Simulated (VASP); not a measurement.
Level of theory: PBEsol GGA, VASP's PBE PAW potentials (set 64) (plane waves; VASP).

VASP ran on this input.

File KPOINTS:
```
k-points along high-symmetry lines
10
Line-mode
Reciprocal
  0.000000   0.000000   0.000000 ! GAMMA
  0.500000  -0.000000   0.000000 ! M

  0.500000  -0.000000   0.000000 ! M
  0.333333   0.333333   0.000000 ! K

  0.333333   0.333333   0.000000 ! K
  0.000000   0.000000   0.000000 ! GAMMA

  0.000000   0.000000   0.000000 ! GAMMA
  0.000000   0.000000   0.500000 ! A

  0.000000   0.000000   0.500000 ! A
  0.500000  -0.000000   0.500000 ! L

  0.500000  -0.000000   0.500000 ! L
  0.333333   0.333333   0.500000 ! H

  0.333333   0.333333   0.500000 ! H
  0.000000   0.000000   0.500000 ! A

  0.500000  -0.000000   0.500000 ! L
  0.500000  -0.000000   0.000000 ! M

  0.333333   0.333333   0.500000 ! H
  0.333333   0.333333   0.000000 ! K
```

**INCAR**
```
LREAL = F
NELM = 100   ! most electronic steps
ALGO = Normal   ! blocked Davidson
EDIFF = 1E-7   ! SCF stop (eV)
PREC = Accurate
SIGMA = 0.05
ENCUT = 400   ! plane-wave cut-off (eV)
SYSTEM = TaTe
LMAXMIX = 6   ! l cut-off of mixed one-centre charges
LWAVE = F
ISMEAR = 0   ! Gaussian
LORBIT = 11
LASPH = T   ! aspherical one-centre terms
GGA = PS   ! PBEsol
LCHARG = F
ICHARG = 11
```

**POSCAR**
```
TaTe
1
    3.3480569567    -0.0000000000     0.0000000000
   -1.6740284783     2.8995023752    -0.0000000000
    0.0000000000    -0.0000000000     9.3453449851
Ta Te
2 2
Direct
  0.3333330000   0.6666670000   0.0401127699
  0.6666670000   0.3333330000   0.5401127699
  0.3333330000   0.6666670000   0.3348872301
  0.6666670000   0.3333330000   0.8348872301
```

POTCAR, in this order: Ta_pv Te (PBE.64 set). Program: vasp_std. Read from the step before: CHGCAR.

Output of the run:

### OUTCAR
```
 ion  position               nearest neighbor table
   1  0.333  0.667  0.040-   4 2.72   4 2.72   4 2.72   3 2.75
   2  0.667  0.333  0.540-   3 2.72   3 2.72   3 2.72   4 2.75
   3  0.333  0.667  0.335-   2 2.72   2 2.72   2 2.72   1 2.75
   4  0.667  0.333  0.835-   1 2.72   1 2.72   1 2.72   2 2.75
  LATTYP: Found a hexagonal cell.
 ALAT       =     3.3480569567
 C/A-ratio  =     2.7912741945
 Subroutine PRICEL returns:
 Original cell was already a primitive cell.
 Subroutine GETGRP returns: Found 12 space group operations
The static configuration has the point symmetry C_3v.
 The point group associated with its full space group is C_6v.
The dynamic configuration has the point symmetry C_3v.
 Subroutine INISYM returns: Found 12 space group operations
   k-points           NKPTS =     90   k-points in BZ     NKDIM =     90   number of bands    NBANDS=     21
   number of dos      NEDOS =    301   number of ions     NIONS =      4
   total plane-waves  NPLWV =  36864
   dimension x,y,z NGX =    24 NGY =   24 NGZ =   64
   dimension x,y,z NGXF=    48 NGYF=   48 NGZF=  128
   ions per type =               2   2
   PREC   = accura    normal or accurate (medium, high low for compatibility)
   ISTART =      0    job   : 0-new  1-cont  2-samecut
   ICHARG =     11    charge: 1-file 2-atom 10-const
   ISPIN  =      1    spin polarized calculation?
...
```

### OSZICAR
```
       N       E                     dE             d eps       ncg     rms          rms(c)
DAV:   1     0.213076157583E+03    0.21308E+03   -0.15571E+04  4188   0.123E+03
DAV:   2    -0.192595346527E+02   -0.23234E+03   -0.22744E+03  4576   0.322E+02
DAV:   3    -0.302591366272E+02   -0.11000E+02   -0.10509E+02  5026   0.598E+01
DAV:   4    -0.305456167935E+02   -0.28648E+00   -0.28407E+00  4837   0.934E+00
DAV:   5    -0.305542961444E+02   -0.86794E-02   -0.86748E-02  5103   0.151E+00
DAV:   6    -0.305544852161E+02   -0.18907E-03   -0.18903E-03  4887   0.230E-01
DAV:   7    -0.305544929492E+02   -0.77331E-05   -0.77324E-05  5114   0.412E-02
DAV:   8    -0.305544932161E+02   -0.26691E-06   -0.26730E-06  4656   0.770E-03
DAV:   9    -0.305544932278E+02   -0.11726E-07   -0.12458E-07  3505   0.161E-03
   1 F= -.30554493E+02 E0= -.30553096E+02  d E =-.279455E-02
```

File OUTCAR:
```
 val. band max:        7.3265344530   @ k =   0.5000   0.0000   0.3889

 cond. band min:       7.3522954150   @ k =   0.4074   0.1852   0.0000



 k-point     1 :       0.0000    0.0000    0.0000
  band No.  band energies     occupation
      1     -27.2822      2.00000
      2     -27.2720      2.00000
      3     -27.0156      2.00000
      4     -27.0156      2.00000
      5     -27.0148      2.00000
      6     -27.0148      2.00000
      7      -6.5942      2.00000
      8      -5.9714      2.00000
      9       0.0297      2.00000
     10       2.1957      2.00000
     11       4.9040      2.00000
     12       5.6597      2.00000
     13       6.6311      2.00000
     14       6.6311      2.00000
     15       6.9260      2.00000
     16       6.9260      2.00000
     17       8.2821      0.00000
     18       8.2821      0.00000
     19       8.8527      0.00000
     20       8.8527      0.00000
     21      10.4797      0.00000

 k-point     2 :       0.0556    0.0000    0.0000
  band No.  band energies     occupation
      1     -27.2808      2.00000
      2     -27.2708      2.00000
      3     -27.0234      2.00000
      4     -27.0225      2.00000
      5     -27.0175      2.00000
      6     -27.0166      2.00000
      7      -6.5442      2.00000
      8      -5.9275      2.00000
      9       0.0953      2.00000
     10       2.2422      2.00000
     11       4.8964      2.00000
     12       5.6698      2.00000
     13       6.5206      2.00000
     14       6.6238      2.00000
     15       6.7613      2.00000
     16       6.9448      2.00000
     17       8.1760      0.00000
     18       8.2676      0.00000
     19       8.7293      0.00000
     20       8.8290      0.00000
     21      10.4016      0.00000

 k-point     3 :       0.1111    0.0000    0.0000
  band No.  band energies     occupation
      1     -27.2768      2.00000
      2     -27.2672      2.00000
      3     -27.0455      2.00000
      4     -27.0447      2.00000
...
```

TaTe is a metal here: band 17 is empty at Γ but filled at M. The "val. band max" and "cond. band min" lines give only the highest filled and lowest empty levels among the sampled k-points, so their difference is no band gap.

The density is held fixed in this step, so its total energy and stress have no physical meaning. Unless said otherwise, spin-orbit coupling is left out, though it shifts the bands of the heavy elements here.

The structure was generated: TaTe was put into the wurtzite type (P6_3mc), which need not be its known phase. It was relaxed first, which changed the volume by -50 %.
